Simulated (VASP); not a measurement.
**AlN: excitons from the Bethe-Salpeter equation**

Wanted: the lowest vertical excitons of AlN and its absorption. The cell is of the wurtzite type, one of the forms listed for this formula. The start is a cell from a database of measured crystal structures.

Method: LDA; plane waves and PAW (Al, N), in the first sound run; inputs show where later runs differ, in VASP 6.6.1.

The database entry behind the starting cell differs from later determinations by our own check (inner coordinate u about 0.002 short), so it need not match the best structure at ambient conditions.

**1. The structure**

Symmetry: P6_3mc, No. 186, hexagonal system. The conventional cell has a = 3.113 Å, b = 3.113 Å, c = 4.981 Å, α = 90.00°, β = 90.00°, γ = 120.00°. Al has 4 N at 1.89 Å nearest. N has 4 Al at 1.89 Å nearest. Farther neighbours and most contacts between anions are not listed.

Structure file:

```xyz
4
Lattice="3.1130 0.0000 0.0000 -1.5565 2.6959 0.0000 0.0000 0.0000 4.9810" Properties=species:S:1:pos:R:3 pbc="T T T"
Al    1.5565    0.8986    2.4905
Al    0.0000    1.7973    0.0000
N     1.5565    0.8986    4.3833
N     0.0000    1.7973    1.8928
```

**2. Relaxation**

The atoms are relaxed first inside the given cell, which is kept (ISIF = 2), since band edges depend on the positions.

INCAR

```
SYSTEM = AlN
PREC = Accurate
ENCUT = 520
EDIFF = 1E-06
NELM = 100
ISMEAR = 0
SIGMA = 0.05
LREAL = .FALSE.
ALGO = Normal
GGA = CA
NBANDS = 14
LWAVE = .FALSE.
LCHARG = .FALSE.
KPAR = 8
IBRION = 2
NSW = 60
ISIF = 2
EDIFFG = -0.01
```

POSCAR

```
AlN
1.0
    3.1130000000      0.0000000000      0.0000000000
   -1.5565000000      2.6959370820      0.0000000000
    0.0000000000      0.0000000000      4.9810000000
Al N
2 2
Direct
    0.6666666667      0.3333333333      0.5000000000
    0.3333333333      0.6666666667      0.0000000000
    0.6666666667      0.3333333333      0.8800000000
    0.3333333333      0.6666666667      0.3800000000
```

KPOINTS

```
Automatic mesh
0
Gamma
8 8 4
0 0 0
```

The projector-augmented-wave data sets are Al and N (PBE family, release 64).

On the command line:

```sh
mpirun -np 8 vasp_std
```

The log of the run:

```text
[banner, memory and clock lines left out]
running    8 mpi-ranks, on    1 nodes
 distrk:  each k-point on    1 cores,    8 groups
 distr:  one band on    1 cores,    1 groups

 POSCAR found type information on POSCAR AlN
 POSCAR found :  2 types and       4 ions
|                                                                             |
|           W    W    AA    RRRRR   N    N  II  N    N   GGGG   !!!           |
|           W    W   A  A   R    R  NN   N  II  NN   N  G    G  !!!           |
|           W    W  A    A  R    R  N N  N  II  N N  N  G       !!!           |
|           W WW W  AAAAAA  RRRRR   N  N N  II  N  N N  G  GGG   !            |
|           WW  WW  A    A  R   R   N   NN  II  N   NN  G    G                |
|           W    W  A    A  R    R  N    N  II  N    N   GGGG   !!!           |
|                                                                             |
|     For optimal performance we recommend to set                             |
|       NCORE = 2 up to number-of-cores-per-socket                            |
|     NCORE specifies how many cores store one orbital (NPAR=cpu/NCORE).      |
|     This setting can greatly improve the performance of VASP for DFT.       |
|     The default, NCORE=1 might be grossly inefficient on modern             |
|     multi-core architectures or massively parallel machines. Do your        |
|     Unfortunately you need to use the default for GW and RPA                |
|     calculations (for HF NCORE is supported but not extensively tested      |
|     yet).                                                                   |
|                                                                             |

|                                                                             |
|               ----> ADVICE to this user running VASP <----                  |
|                                                                             |
|     You enforced a specific xc type in the INCAR file but a different       |
|     [... a line on the potential file left out ...]
|     I HOPE YOU KNOW WHAT YOU ARE DOING!                                     |
|                                                                             |

 LDA part: xc-table for (Slater(with rela. corr.)+CA(PZ))
 , standard interpolation
 POSCAR, INCAR and KPOINTS ok, starting setup
 FFT: planning ... GRIDC
 FFT: planning ... GRID_SOFT
 FFT: planning ... GRID
 WAVECAR not read
 entering main loop
       N       E                     dE             d eps       ncg     rms          rms(c)
DAV:   1     0.447360438973E+02    0.44736E+02   -0.75108E+03   840   0.102E+03
DAV:   2    -0.334156634991E+02   -0.78152E+02   -0.71574E+02  1154   0.207E+02
DAV:   3    -0.374596843794E+02   -0.40440E+01   -0.40292E+01  1134   0.487E+01
DAV:   4    -0.374886458495E+02   -0.28961E-01   -0.28958E-01   948   0.477E+00
DAV:   5    -0.374890156983E+02   -0.36985E-03   -0.36982E-03  1122   0.546E-01    0.117E+01
DAV:   6    -0.328908599058E+02    0.45982E+01   -0.12706E+01  1038   0.263E+01    0.393E+00
DAV:   7    -0.328582244153E+02    0.32635E-01   -0.72672E-01   924   0.598E+00    0.279E+00
DAV:   8    -0.328064398561E+02    0.51785E-01   -0.11300E-01   990   0.295E+00    0.583E-01
DAV:   9    -0.327999712219E+02    0.64686E-02   -0.20586E-02  1140   0.107E+00    0.248E-01
DAV:  10    -0.328002718858E+02   -0.30066E-03   -0.20478E-03   918   0.298E-01    0.170E-01
DAV:  11    -0.328001839858E+02    0.87900E-04   -0.15852E-04  1092   0.100E-01    0.361E-02
DAV:  12    -0.328001820769E+02    0.19088E-05   -0.52494E-06  1050   0.190E-02    0.977E-03
DAV:  13    -0.328001816344E+02    0.44252E-06   -0.25380E-06   956   0.121E-02
   1 F= -.32800182E+02 E0= -.32800182E+02  d E =-.328002E+02
 curvature:   0.00 expect dE= 0.000E+00 dE for cont linesearch  0.000E+00
 trial: gam= 0.00000 g(F)=  0.286E-02 g(S)=  0.000E+00 ort = 0.000E+00 (trialstep = 0.100E+01)
 search vector abs. value=  0.286E-02
 bond charge predicted
       N       E                     dE             d eps       ncg     rms          rms(c)
DAV:   1    -0.328012365716E+02   -0.10545E-02   -0.29986E-01   846   0.438E+00    0.883E-02
DAV:   2    -0.328013750143E+02   -0.13844E-03   -0.37251E-03  1044   0.481E-01    0.543E-02
DAV:   3    -0.328012582651E+02    0.11675E-03   -0.13966E-04   972   0.123E-01    0.160E-02
DAV:   4    -0.328012575680E+02    0.69710E-06   -0.74965E-05  1014   0.638E-02    0.889E-03
DAV:   5    -0.328012572490E+02    0.31901E-06   -0.29885E-06   864   0.141E-02
   2 F= -.32801257E+02 E0= -.32801257E+02  d E =-.107561E-02
 trial-energy change:   -0.001076  1 .order   -0.001090   -0.002857    0.000676
 step:   0.8047(harm=  0.8087)  dis= 0.00472  next Energy=   -32.801323 (dE=-0.114E-02)
 bond charge predicted
       N       E                     dE             d eps       ncg     rms          rms(c)
DAV:   1    -0.328013229940E+02   -0.65426E-04   -0.11416E-02   858   0.853E-01    0.175E-02
DAV:   2    -0.328013270550E+02   -0.40610E-05   -0.13738E-04  1038   0.930E-02    0.109E-02
DAV:   3    -0.328013222947E+02    0.47604E-05   -0.59257E-06   990   0.254E-02    0.295E-03
DAV:   4    -0.328013223278E+02   -0.33114E-07   -0.29673E-06   780   0.125E-02
   3 F= -.32801322E+02 E0= -.32801322E+02  d E =-.114069E-02
 curvature:  -0.40 expect dE=-0.263E-07 dE for cont linesearch -0.263E-07
 trial: gam=-0.00475 g(F)=  0.651E-07 g(S)=  0.000E+00 ort = 0.136E-04 (trialstep = 0.961E+00)
 search vector abs. value=  0.101E-09
 reached required accuracy - stopping structural energy minimisation
```

Run time: 6.6 s. Hardware: 8 MPI ranks of AMD EPYC 7R43, shared host; peak memory 1 GiB.

The logs omit lines about the potential files and the build; timing stands in the text.

Parts of OUTCAR (step 2):

```text
ion  position               nearest neighbor table
   1  0.667  0.333  0.500-   3 1.89   4 1.89   4 1.89   4 1.89   2 3.07   2 3.07   2 3.07   2 3.07
                             2 3.07   2 3.07
   2  0.333  0.667  0.000-   4 1.89   3 1.89   3 1.89   3 1.89   1 3.07   1 3.07   1 3.07   1 3.07
                             1 3.07   1 3.07
   3  0.667  0.333  0.880-   1 1.89   2 1.89   2 1.89   2 1.89
   4  0.333  0.667  0.380-   2 1.89   1 1.89   1 1.89   1 1.89

  LATTYP: Found a hexagonal cell.
 ALAT       =     3.1130000000
 C/A-ratio  =     1.6000642467

 Subroutine GETGRP returns: Found 12 space group operations
 (whereof  6 operations were pure point group operations)

The static configuration has the point symmetry C_3v.
 The point group associated with its full space group is C_6v.

 Found     30 irreducible k-points:

   k-points           NKPTS =     30   k-points in BZ     NKDIM =     30   number of bands    NBANDS=     14

   dimension x,y,z NGX =    24 NGY =   24 NGZ =   40
   dimension x,y,z NGXF=    48 NGYF=   48 NGZF=   80

   ENCUT  =  520.0 eV  38.22 Ry    6.18 a.u.   5.79  5.79  9.26*2*pi/ulx,y,z

   NELECT =      16.0000    total number of electrons

 k-points in reciprocal lattice and weights: Automatic mesh
   0.00000000  0.00000000  0.00000000       0.004
   0.12500000  0.00000000  0.00000000       0.023
   0.25000000  0.00000000  0.00000000       0.023
   0.37500000  0.00000000  0.00000000       0.023
   0.50000000  0.00000000  0.00000000       0.012
   0.12500000  0.12500000  0.00000000       0.023
   0.25000000  0.12500000  0.00000000       0.047
   0.37500000  0.12500000  0.00000000       0.047
   0.25000000  0.25000000  0.00000000       0.023
[...]
0.25000000  0.25000000  0.50000000       0.023
   0.37500000  0.25000000  0.50000000       0.023

 average (electrostatic) potential at core
       1 -71.1859       2 -71.1859       3 -59.9275       4 -59.9275

 E-fermi :   6.1570

 k-point     1 :       0.0000    0.0000    0.0000
  band No.  band energies     occupation
    ...
      4       5.0042      2.00000
      5       5.0042      2.00000
      6       5.6618      2.00000
      7       5.6618      2.00000
      8       5.8834      2.00000
      9      10.0981      0.00000
     10      12.4174      0.00000
     11      16.3451      0.00000
     12      16.8312      0.00000
     13      16.8312      0.00000
    ...

 k-point     2 :       0.1250    0.0000    0.0000
  band No.  band energies     occupation
    ...
      4       4.1279      2.00000
      5       4.7581      2.00000
      6       4.8455      2.00000
      7       5.6239      2.00000
      8       5.7902      2.00000
      9      10.9076      0.00000
     10      13.1423      0.00000
     11      15.5209      0.00000
     12      15.7832      0.00000
     13      17.3877      0.00000
    ...

 k-point     3 :       0.2500    0.0000    0.0000
  band No.  band energies     occupation
    ...
      4       2.3942      2.00000
      5       3.4136      2.00000
      6       4.2881      2.00000
      7       5.4370      2.00000
      8       5.4575      2.00000
      9      12.0008      0.00000
     10      13.3479      0.00000
     11      13.8357      0.00000
     12      15.7454      0.00000
     13      17.3232      0.00000
    ...

  Total       -0.9616734     -0.9616734     -0.8587270      0.0000000      0.0000000     -0.0000000
  in kB      -36.8580835    -36.8580835    -32.9124573      0.0000000      0.0000000     -0.0000000
  external PRESSURE =     -35.5428747 kB  Pullay stress =       0.0000000 kB

  energy-cutoff  :      520.00
  volume of cell :       41.80
      direct lattice vectors                 reciprocal lattice vectors
     3.113000000  0.000000000  0.000000000     0.321233537  0.185464269  0.000000000
    -1.556500000  2.695937082  0.000000000     0.000000000  0.370928538  0.000000000
     0.000000000  0.000000000  4.981000000     0.000000000  0.000000000  0.200762899

 POSITION                                       TOTAL-FORCE (eV/Angst)
 -----------------------------------------------------------------------------------
      1.55650      0.89865      2.48578        -0.000000      0.000000     -0.000581
     -0.00000      1.79729      4.97628         0.000000     -0.000000     -0.000581
      1.55650      0.89865      4.38800        -0.000000      0.000000      0.000581
     -0.00000      1.79729      1.89750         0.000000      0.000000      0.000581
 -----------------------------------------------------------------------------------
    total drift:                               -0.000000     -0.000000      0.002441

  FREE ENERGIE OF THE ION-ELECTRON SYSTEM (eV)
  ---------------------------------------------------
  free  energy   TOTEN  =       -32.8013223278 eV

  energy  without entropy=      -32.8013223278  energy(sigma->0) =      -32.80132233

 reached required accuracy - stopping structural energy minimisation

[... 3 further parts left out ...]
```

The PAW data sets were made with PBE, though LDA sets exist; this is a small mismatch. The run keeps the 12 symmetry operations of its start, so it cannot find a distortion of lower symmetry.

Relaxation path:

```tsv
step	energy less that of the first step (eV)	largest force (eV/Å)
1	0.0000	0.1217
2	-0.0011	0.0288
3	-0.0011	0.0006
```

Numbers from this step:

```
free energy (TOTEN) : -32.80 eV
Fermi energy        : 6.157 eV
pressure            : -3.554 GPa
```

At LDA, with these data sets, the largest force is down to 5.8e-4 eV/Å.

(Continued in part 2 of 5.)

[Lines on the potential files, build, host, timing and source positions are cut from VASP's logs without a mark.]

[Logs are printed without paths, hosts, clocks, repeated set-up lines and the standing remarks that a program may print on its own settings, such as how far it seeks lower states.]

[Hosts, paths, dates, database ids (printed as entryN), source tags and the programs' standing remarks are cut or masked in the printed files.]

[Pressures printed for these runs are not shown converged in the cutoff: they can be off by several GPa and have the wrong sign.]

[In band tables of VASP the shares of atoms and orbitals are scaled to a sum of 1 inside the atoms' spheres.]
